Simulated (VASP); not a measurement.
# YLu with SCAN + D3: from relaxation to properties, part 2 of 4

Aim: relax YLu, then compute properties on the relaxed cell. The cell is invented: it takes the structure of a Materials Project entry for InBi (space group 216 there), with all of its atoms replaced by other elements, volume scaled by an estimate. It may not be a known or stable phase.

VASP 6.6.1, plane waves and PAW; the level of theory is named at each step.

Still holding for the runs below: The data set Lu_3 holds the 4f electrons frozen in the core, so no f bands or f moments appear. The k-mesh is coarse for a metal.

So far. Step 2 (Rough relaxation of the start cell): It ends with forces that vanish by symmetry and a pressure of 0.06 GPa. The relaxed cell has a = 6.700 Å (conventional setting).

### 3. Relaxing cell and atoms (SCAN + D3)

Level of this step: SCAN with D3, 4f electrons in the core; plane waves and PAW (Lu_3, Y_sv); invented cell (VASP).

Properties are meant for the cell that this level of theory prefers, so cell and atoms are relaxed first (ISIF = 3) until forces and stress are small; EDIFFG sets the threshold.

Input file INCAR:

```
SYSTEM = YLu
PREC = Accurate
ENCUT = 400
EDIFF = 1E-06
NELM = 100
ISMEAR = 1
SIGMA = 0.2
LREAL = .FALSE.
ALGO = Normal
METAGGA = SCAN
IVDW = 11
LASPH = .TRUE.
NBANDS = 16
LORBIT = 11
LWAVE = .FALSE.
LCHARG = .FALSE.
IBRION = 2
NSW = 60
ISIF = 3
EDIFFG = -0.01
```

Input file POSCAR:

```
YLu
1.0
    0.0000000000      3.3499480418      3.3499480418
    3.3499480418      0.0000000000      3.3499480418
    3.3499480418      3.3499480418      0.0000000000
Lu Y
1 1
Direct
    0.2500000000      0.2500000000      0.2500000000
    0.0000000000      0.0000000000      0.0000000000
```

Input file KPOINTS:

```
Automatic mesh
0
Gamma
6 6 6
0 0 0
```

Potentials, in the order of the species: Lu_3 and Y_sv (PBE family, release 64).

The run is started by

```console
$ mpirun -np 1 vasp_std
```

The program printed:

```text
[banner, memory and clock lines left out]
running    1 mpi-ranks, on    1 nodes
 distrk:  each k-point on    1 cores,    1 groups
 distr:  one band on    1 cores,    1 groups

 POSCAR found type information on POSCAR LuY
 POSCAR found :  2 types and       2 ions
 [... a notice as in an earlier step ...]

 LDA part: xc-table for (None), standard interpolation
 POSCAR, INCAR and KPOINTS ok, starting setup
 FFT: planning ... GRIDC
 FFT: planning ... GRID_SOFT
 FFT: planning ... GRID
 WAVECAR not read
 entering main loop
       N       E                     dE             d eps       ncg     rms          rms(c)
DAV:   1    -0.906779492698E+01   -0.90678E+01   -0.87011E+03   784   0.112E+03
DAV:   2    -0.802233018179E+02   -0.71156E+02   -0.69771E+02   880   0.463E+02
DAV:   3    -0.836372020739E+02   -0.34139E+01   -0.32434E+01   952   0.475E+01
DAV:   4    -0.838495096793E+02   -0.21231E+00   -0.20810E+00   672   0.795E+00
DAV:   5    -0.838663345638E+02   -0.16825E-01   -0.16758E-01   864   0.224E+00    0.200E+01
DAV:   6    -0.792701856755E+02    0.45961E+01   -0.68204E+00   864   0.216E+01    0.117E+01
DAV:   7    -0.790716509012E+02    0.19853E+00   -0.54832E-01   880   0.528E+00    0.702E+00
DAV:   8    -0.790821378761E+02   -0.10487E-01   -0.21416E-01   792   0.323E+00    0.809E-01
DAV:   9    -0.790803970959E+02    0.17408E-02   -0.47443E-02   968   0.158E+00    0.543E-01
DAV:  10    -0.790807602023E+02   -0.36311E-03   -0.38204E-03   728   0.492E-01    0.171E-01
DAV:  11    -0.790804465605E+02    0.31364E-03   -0.13359E-03   864   0.292E-01    0.108E-01
DAV:  12    -0.790803659035E+02    0.80657E-04   -0.48096E-04   784   0.177E-01    0.245E-02
DAV:  13    -0.790802515690E+02    0.11433E-03   -0.19034E-04   768   0.112E-01    0.270E-02
DAV:  14    -0.790802362309E+02    0.15338E-04   -0.42024E-05   632   0.529E-02    0.115E-02
DAV:  15    -0.790802255694E+02    0.10661E-04   -0.15358E-05   736   0.309E-02    0.213E-03
DAV:  16    -0.790802350962E+02   -0.95267E-05   -0.45521E-06   568   0.176E-02    0.236E-03
DAV:  17    -0.790802332556E+02    0.18405E-05   -0.14356E-06   504   0.939E-03    0.141E-03
DAV:  18    -0.790802386269E+02   -0.53712E-05   -0.32518E-07   296   0.581E-03    0.871E-04
DAV:  19    -0.790802379866E+02    0.64027E-06   -0.78394E-08   280   0.839E-03
   1 F= -.79202856E+02 E0= -.79206597E+02  d E =-.792029E+02
 curvature:   0.00 expect dE= 0.000E+00 dE for cont linesearch  0.000E+00
 trial: gam= 0.00000 g(F)=  0.412E-42 g(S)=  0.630E-05 ort = 0.000E+00 (trialstep = 0.100E+01)
 search vector abs. value=  0.630E-05
 reached required accuracy - stopping structural energy minimisation
```

Run time: 48 s. Hardware: 1 MPI rank of AMD EPYC 9R45, shared host; peak memory 0.17 GiB.

From OUTCAR (step 3):

```text
  LATTYP: Found a face centered cubic cell.
 ALAT       =     6.6998960836

The static configuration has the point symmetry T_d .

 Found     16 irreducible k-points:

   k-points           NKPTS =     16   k-points in BZ     NKDIM =     16   number of bands    NBANDS=     16

   dimension x,y,z NGX =    32 NGY =   32 NGZ =   32
   dimension x,y,z NGXF=    64 NGYF=   64 NGZF=   64

   ENCUT  =  400.0 eV  29.40 Ry    5.42 a.u.   7.73  7.73  7.73*2*pi/ulx,y,z

   NELECT =      20.0000    total number of electrons

 E-fermi :   1.5907

 k-point     1 :       0.0000    0.0000    0.0000
  band No.  band energies     occupation
    ...
      6     -22.3607      2.00000
      7     -22.3606      2.00000
      8      -3.1067      2.00000
      9       1.5845      1.05306
     10       1.5845      1.05295
     11       2.3621     -0.00000
     12       2.3622     -0.00000
     13       2.3623     -0.00000
     14       4.1016     -0.00000
     15       4.1017     -0.00000
    ...

 k-point     2 :       0.1667    0.0000    0.0000
  band No.  band energies     occupation
    ...
      6     -22.3551      2.00000
      7     -22.3549      2.00000
      8      -2.7184      2.00000
      9       1.4250      1.99404
     10       1.4250      1.99394
     11       2.2822     -0.00001
     12       2.6968     -0.00000
     13       2.6969     -0.00000
     14       3.2695     -0.00000
     15       4.0793     -0.00000
    ...

 Edisp (eV)   -0.12262

  Total      -0.00933    -0.00933    -0.00933    -0.00000    -0.00000     0.00000
  in kB      -0.19881    -0.19881    -0.19881    -0.00000    -0.00000     0.00000
  external pressure =       -0.20 kB  Pullay stress =        0.00 kB

  energy-cutoff  :      400.00
  volume of cell :       75.19
      direct lattice vectors                 reciprocal lattice vectors
     0.000000000  3.349948042  3.349948042    -0.149256046  0.149256046  0.149256046
     3.349948042  0.000000000  3.349948042     0.149256046 -0.149256046  0.149256046
     3.349948042  3.349948042  0.000000000     0.149256046  0.149256046 -0.149256046

 POSITION                                       TOTAL-FORCE (eV/Angst)
 -----------------------------------------------------------------------------------
      1.67497      1.67497      1.67497         0.000000      0.000000      0.000000
      0.00000      0.00000      0.00000        -0.000000     -0.000000     -0.000000
 -----------------------------------------------------------------------------------
    total drift:                               -0.000028     -0.000028     -0.000028

  FREE ENERGIE OF THE ION-ELECTRON SYSTEM (eV)
  ---------------------------------------------------
  free  energy   TOTEN  =       -79.2028560617 eV

  energy  without entropy=      -79.2140790096  energy(sigma->0) =      -79.20659704

 total charge
# of ion       s       p       d       f       tot
--------------------------------------------------
    1        0.656   6.174   1.064   0.000   7.894
    2        2.203   6.140   1.234   0.012   9.589
--------------------------------------------------
tot          2.859  12.314   2.298   0.012  17.484

[... 2 parts as in an earlier step ...]

[... 7 further parts left out ...]
```

Little changed from the start: no atom moved by 0.005 Å and no cell edge by 0.1 %.

This step gave:

```
irreducible k-points            : 16
free energy (TOTEN)             : -79.2029 eV
energy at zero smearing         : -79.2066 eV
Fermi energy                    : 1.591 eV
pressure                        : -0.01988 GPa
SCF cycles over all ionic steps : 19
```

It ends with forces that vanish by symmetry and a pressure of -0.02 GPa.

### 4. Density, ELF and potential (SCAN + D3)

A single point on the relaxed cell gives a clean self-consistent state, with density, ELF and potential written out.

Edit INCAR of step 3 so:

```diff
@@ -15,6 +15,5 @@
 LWAVE = .FALSE.
-LCHARG = .FALSE.
-IBRION = 2
-NSW = 60
-ISIF = 3
-EDIFFG = -0.01
+LCHARG = .TRUE.
+ISIF = 2
+LELF = .TRUE.
+LVHAR = .TRUE.
```

POSCAR is that of step 3.

KPOINTS is that of step 3.

The run is started by

```console
$ mpirun -np 1 vasp_std
```

The program printed:

```text
[... set-up lines as in an earlier step ...]
 entering main loop
       N       E                     dE             d eps       ncg     rms          rms(c)
[... 19 cycles as in an earlier step ...]
   1 F= -.79202856E+02 E0= -.79206597E+02  d E =0.112229E-01
```

Run time: 49 s. Hardware: 1 MPI rank; peak memory 0.17 GiB.

OUTCAR, selected parts (step 4):

```text
The static configuration has the point symmetry T_d .

 Found     16 irreducible k-points:

   NELECT =      20.0000    total number of electrons

 E-fermi :   1.5907

 Edisp (eV)   -0.12262

[... 20 parts as in an earlier step ...]
```

Numbers from this step:

| Item | Value |
| --- | --- |
| SCF cycles | 19 |

Valence electrons inside each PAW sphere by angular momentum. Sphere charges, by row:

```csv
atom,s (e),p (e),d (e),f (e),tot (e)
Lu1,0.656,6.174,1.064,0,7.894
Y2,2.203,6.14,1.234,0.012,9.589
```

ELF in the ac plane of a cell with a along [110], b along [-110] and c along [001] of the cube at fractional y = 0.000, with atoms of Lu and Y within 0.2 Å of it. It is the smooth field of the valence electrons, not physical close to the nuclei.

Ten even steps from '0' (0.01) to '9' (0.69), each cell a mean:
```
998324554238999952345432599
985113553115899731245421379
652135555212576311455541136
222244114422222223521253222
333342002433333424410144243
554243113424555533421243355
454234554324545532345432355
334324554234333443345433443
224554554554222345455545432
224566666654222346666666432
234566666654322345666665432
445555555555444455555555544
555554444555555555544455555
445544334455444455433345544
222333333332222233333333322
431123443211343211234321123
873113553113788521245421258
997214664127999841256521489
998325665238999962366632699
```
Columns run along a (9.5 Å), rows up along c (6.7 Å), edges of the conventional cell, whose origin can differ from the input's. Atoms in or near the plane, at fractional coordinates: Lu at (0.75, 0.75), Lu at (0.25, 0.75), Y at (0.50, 0.00), Y at (0.00, 0.00).

Valence density in the ac plane of a cell with a along [110], b along [-110] and c along [001] of the cube at fractional y = 0.000, with atoms of Lu and Y within 0.2 Å of it. It is the smooth field of the valence electrons, not physical close to the nuclei.

Ten even steps from '0' (0.0 e/Å³) to '9' (4.7 e/Å³), each cell a mean:
```
862000000002687410000000148
431000000001344200000000024
100001221000011000123210001
000013553100000000246420000
000014774100000000367620000
000013553100000000246420000
000001221000000000023200000
000000000000000000000000000
000000000000000000000000000
000000000000000000000000000
000000000000000000000000000
000000000000000000000000000
000000000000000000000000000
000000000000000000000000000
000000000000000000000000000
000000000000000000000000000
210000000000122100000000012
641000000001476300000000036
972000000002798410000000148
```
Columns run along a (9.5 Å), rows up along c (6.7 Å), edges of the conventional cell, whose origin can differ from the input's. Atoms in or near the plane, at fractional coordinates: Lu at (0.75, 0.75), Lu at (0.25, 0.75), Y at (0.50, 0.00), Y at (0.00, 0.00).

Electrostatic potential energy in the ac plane of a cell with a along [110], b along [-110] and c along [001] of the cube at fractional y = 0.000, with atoms of Lu and Y within 0.2 Å of it. With pseudopotentials it is smooth inside the atoms' cores, unlike the true potential.

Ten even steps from '0' (-21 eV) to '9' (5 eV), each cell a mean:
```
002467777642000035777775300
013555445553101245544455421
335543333455333454333335543
666532112356666664321234666
887532112357888764211124678
988642112468899875321235789
998753333578999986433346899
999875445789999987654567899
999987777899999998877788999
999998888999999999988899999
999999999999999999999999999
999999999999999999999999999
999999999999999999999999999
899999999999988999999999998
778999999998777889999999887
557899999987555678999998765
224789999874222357999997532
002578998752000147899986410
001478888741000036788876300
```
Columns run along a (9.5 Å; values clipped at the 3rd and 97th percentile), rows up along c (6.7 Å), edges of the conventional cell, whose origin can differ from the input's. Atoms in or near the plane, at fractional coordinates: Lu at (0.75, 0.75), Lu at (0.25, 0.75), Y at (0.50, 0.00), Y at (0.00, 0.00).

In this run the pressure is -0.02 GPa, small enough to go on.

### 5. Band structure (SCAN + D3)

The mesh alone shows little of the dispersion and can miss band extrema, so KPOINTS_OPT adds a path through the symmetry points after the self-consistent cycle.

Edit INCAR of step 4 so:

```diff
@@ -12,8 +12,5 @@
 LASPH = .TRUE.
-NBANDS = 16
+NBANDS = 22
 LORBIT = 11
 LWAVE = .FALSE.
-LCHARG = .TRUE.
-ISIF = 2
-LELF = .TRUE.
-LVHAR = .TRUE.
+LCHARG = .FALSE.
```

POSCAR is that of step 4.

KPOINTS is that of step 4.

Input file KPOINTS_OPT:

```
Line mode
16
Line-mode
Reciprocal
  0.00000000   0.00000000   0.00000000 GAMMA
  0.50000000   0.00000000   0.50000000 X

  0.50000000   0.00000000   0.50000000 X
  0.50000000   0.25000000   0.75000000 W

  0.50000000   0.25000000   0.75000000 W
  0.37500000   0.37500000   0.75000000 K

  0.37500000   0.37500000   0.75000000 K
  0.00000000   0.00000000   0.00000000 GAMMA

  0.00000000   0.00000000   0.00000000 GAMMA
  0.50000000   0.50000000   0.50000000 L

  0.50000000   0.50000000   0.50000000 L
  0.62500000   0.25000000   0.62500000 U

  0.62500000   0.25000000   0.62500000 U
  0.50000000   0.25000000   0.75000000 W

  0.50000000   0.25000000   0.75000000 W
  0.50000000   0.50000000   0.50000000 L

  0.50000000   0.50000000   0.50000000 L
  0.37500000   0.37500000   0.75000000 K

  0.62500000   0.25000000   0.62500000 U
  0.50000000   0.00000000   0.50000000 X
```

The run is started by

```console
$ mpirun -np 1 vasp_std
```

The program printed:

```text
[... set-up lines as in an earlier step ...]
 entering main loop
       N       E                     dE             d eps       ncg     rms          rms(c)
DAV:   1    -0.226389149110E+01   -0.22639E+01   -0.81829E+03  1074   0.823E+02
DAV:   2    -0.798102232178E+02   -0.77546E+02   -0.74826E+02  1210   0.346E+02
DAV:   3    -0.836776950920E+02   -0.38675E+01   -0.36542E+01  1318   0.535E+01
DAV:   4    -0.838554383159E+02   -0.17774E+00   -0.17671E+00  1012   0.589E+00
DAV:   5    -0.838659331101E+02   -0.10495E-01   -0.10456E-01  1150   0.107E+00    0.200E+01
DAV:   6    -0.792693835652E+02    0.45965E+01   -0.60978E+00  1232   0.157E+01    0.117E+01
DAV:   7    -0.790716687121E+02    0.19771E+00   -0.36126E-01  1180   0.374E+00    0.700E+00
DAV:   8    -0.790832490076E+02   -0.11580E-01   -0.18357E-01  1076   0.242E+00    0.838E-01
DAV:   9    -0.790806902729E+02    0.25587E-02   -0.32276E-02  1044   0.123E+00    0.595E-01
DAV:  10    -0.790806161399E+02    0.74133E-04   -0.37897E-03  1028   0.377E-01    0.152E-01
DAV:  11    -0.790804300259E+02    0.18611E-03   -0.89425E-04  1078   0.202E-01    0.886E-02
DAV:  12    -0.790802671289E+02    0.16290E-03   -0.57092E-04  1090   0.137E-01    0.567E-02
DAV:  13    -0.790802702420E+02   -0.31131E-05   -0.80468E-05   962   0.511E-02    0.150E-02
DAV:  14    -0.790802193735E+02    0.50868E-04   -0.24058E-05  1034   0.267E-02    0.554E-03
DAV:  15    -0.790802259814E+02   -0.66079E-05   -0.60840E-06   940   0.141E-02    0.324E-03
DAV:  16    -0.790802323278E+02   -0.63464E-05   -0.16519E-06   890   0.779E-03    0.172E-03
DAV:  17    -0.790802339244E+02   -0.15965E-05   -0.65186E-07   644   0.471E-03    0.692E-04
DAV:  18    -0.790802372441E+02   -0.33197E-05   -0.13756E-07   454   0.447E-03    0.455E-04
DAV:  19    -0.790802369694E+02    0.27467E-06   -0.28026E-08   442   0.259E-03
   1 F= -.79202855E+02 E0= -.79206596E+02  d E =0.112229E-01
 Start KPOINTS_OPT (optional k-point list driver)
k-point batch [1-16\160]
       N       E                     dE             ncg
DAV:   1    -0.461089134275E+04   -0.92407E+04     1056
DAV:   2    -0.596422847731E+04   -0.13533E+04     1226
DAV:   3    -0.602399006273E+04   -0.59762E+02     1248
DAV:   4    -0.602681990045E+04   -0.28298E+01     1052
DAV:   5    -0.602712472037E+04   -0.30482E+00     1026
DAV:   6    -0.602714640159E+04   -0.21681E-01     1166
DAV:   7    -0.602714668147E+04   -0.27988E-03      980
DAV:   8    -0.602714669390E+04   -0.12432E-04     1012
DAV:   9    -0.602714669447E+04   -0.56742E-06      650
[...]
k-point batch [145-160\160]
       N       E                     dE             ncg
DAV:   1    -0.460982213675E+04   -0.13388E+05     1070
DAV:   2    -0.595011210214E+04   -0.13403E+04     1168
DAV:   3    -0.600191221268E+04   -0.51800E+02     1284
DAV:   4    -0.600436532505E+04   -0.24531E+01     1044
DAV:   5    -0.600444089361E+04   -0.75569E-01     1016
DAV:   6    -0.600444668683E+04   -0.57932E-02     1084
DAV:   7    -0.600444676433E+04   -0.77500E-04     1050
DAV:   8    -0.600444676762E+04   -0.32874E-05     1020
DAV:   9    -0.600444676769E+04   -0.64106E-07      760
```

Wall time 5.1 min (1 MPI rank); peak memory 0.18 GiB.

OUTCAR, selected parts (step 5):

```text
   k-points           NKPTS =     16   k-points in BZ     NKDIM =     16   number of bands    NBANDS=     22

   NELECT =      20.0000    total number of electrons

 E-fermi :   1.5907

 k-point     1 :       0.0000    0.0000    0.0000
  band No.  band energies     occupation
    ...
      6     -22.3608      2.00000
      7     -22.3607      2.00000
      8      -3.1067      2.00000
      9       1.5844      1.05301
     10       1.5845      1.05291
     11       2.3621     -0.00000
     12       2.3622     -0.00000
     13       2.3622     -0.00000
     14       4.1016     -0.00000
     15       4.1017     -0.00000
    ...

 Edisp (eV)   -0.12262

  Total      -0.00954    -0.00954    -0.00954     0.00000     0.00000     0.00000
  in kB      -0.20335    -0.20335    -0.20335     0.00000     0.00000     0.00000
  external pressure =       -0.20 kB  Pullay stress =        0.00 kB

 POSITION                                       TOTAL-FORCE (eV/Angst)
 -----------------------------------------------------------------------------------
      1.67497      1.67497      1.67497        -0.000000     -0.000000     -0.000000
      0.00000      0.00000      0.00000         0.000000      0.000000      0.000000
 -----------------------------------------------------------------------------------
    total drift:                               -0.000028     -0.000028     -0.000028

  FREE ENERGIE OF THE ION-ELECTRON SYSTEM (eV)
  ---------------------------------------------------
  free  energy   TOTEN  =       -79.2028550445 eV

  energy  without entropy=      -79.2140779061  energy(sigma->0) =      -79.20659600

[... 8 parts as in an earlier step ...]

[... 8 further parts left out ...]
```

Spin-orbit coupling is off here; with elements this heavy it splits and shifts levels by tenths of an eV or more.

This step gave:

| Property | Result |
| --- | --- |
| bands | 22 |
| pressure | -0.02033 GPa |

Electronic bands along the path, in eV, zero at the Fermi level; # counts the bands kept:

```csv
point,#1,#2,#3,#4,#5,#6,#7
Γ,-4.70,-0.01,-0.01,0.77,0.77,0.77,2.51
0.47 of the way,-3.69,-0.90,0.57,0.67,1.00,1.00,1.52
X,-1.40,-1.25,-0.88,0.50,1.01,1.01,2.50
0.53 of the way,-1.34,-1.22,-0.90,0.47,1.09,1.13,2.03
W,-1.29,-1.20,-0.92,0.45,1.21,1.30,1.68
0.53 of the way,-1.37,-1.12,-0.97,0.50,0.67,1.73,1.85
K,-1.42,-1.05,-0.99,0.42,0.53,1.80,2.01
0.53 of the way,-3.61,-0.43,-0.17,0.40,0.93,1.44,1.60
Γ,-4.70,-0.01,-0.01,0.77,0.77,0.77,2.51
0.47 of the way,-3.96,-0.21,-0.21,0.61,1.14,1.20,1.20
L,-2.35,-1.02,-0.07,-0.07,0.86,0.86,0.95
0.47 of the way,-2.01,-1.20,-0.39,0.03,0.85,1.18,1.52
U,-1.42,-1.05,-0.99,0.42,0.53,1.80,2.01
0.47 of the way,-1.37,-1.12,-0.97,0.50,0.67,1.73,1.85
W,-1.29,-1.20,-0.92,0.45,1.21,1.30,1.68
0.47 of the way,-1.79,-1.26,-0.61,0.27,0.78,1.21,1.87
L,-2.35,-1.02,-0.07,-0.07,0.86,0.86,0.95
0.47 of the way,-2.01,-1.20,-0.39,0.03,0.85,1.18,1.52
K,-1.42,-1.05,-0.99,0.42,0.53,1.80,2.01
jump to U,-1.42,-1.05,-0.99,0.42,0.53,1.80,2.01
0.47 of the way,-1.38,-1.21,-0.91,0.49,0.82,1.29,2.21
X,-1.40,-1.25,-0.88,0.50,1.01,1.01,2.50
```

Of the projections kept (Lu, Y), the largest for each band there; the rest of the weight can lie on other orbitals:

```csv
point,#1,#2,#3,#4,#5,#6,#7
Γ,Lu 0.64,Lu 0.51,Lu 0.51,Y 0.53,Y 0.53,Y 0.53,Lu 0.57
X,Lu 0.51,Lu 0.53,Lu 0.53,Lu 0.59,Y 0.51,Y 0.51,Y 1.00
W,Lu 0.53,Lu 0.50,Lu 0.53,Lu 0.59,Y 0.67,Lu 0.68,Y 0.62
K,Lu 0.53,Lu 0.55,Lu 0.50,Lu 0.50,Lu 0.58,Y 0.51,Y 0.64
Γ,Lu 0.64,Lu 0.51,Lu 0.51,Y 0.53,Y 0.53,Y 0.53,Lu 0.57
L,Lu 0.59,Lu 0.51,Lu 0.50,Lu 0.50,Y 0.51,Y 0.51,Lu 0.54
```

There is no gap at this level.

(Continued in part 3 of 4.)

[Lines on the potential files, build, host, timing and source positions are cut from VASP's logs without a mark.]

[Logs are printed without paths, hosts, clocks, repeated set-up lines and the standing remarks that a program may print on its own settings, such as how far it seeks lower states.]

[Hosts, paths, dates, database ids (printed as entryN), source tags and the programs' standing remarks are cut or masked in the printed files.]

[A measured line is paired with the nearest computed mode of its activity, which favours agreement.]

[In band tables of VASP the shares of atoms and orbitals are scaled to a sum of 1 inside the atoms' spheres.]
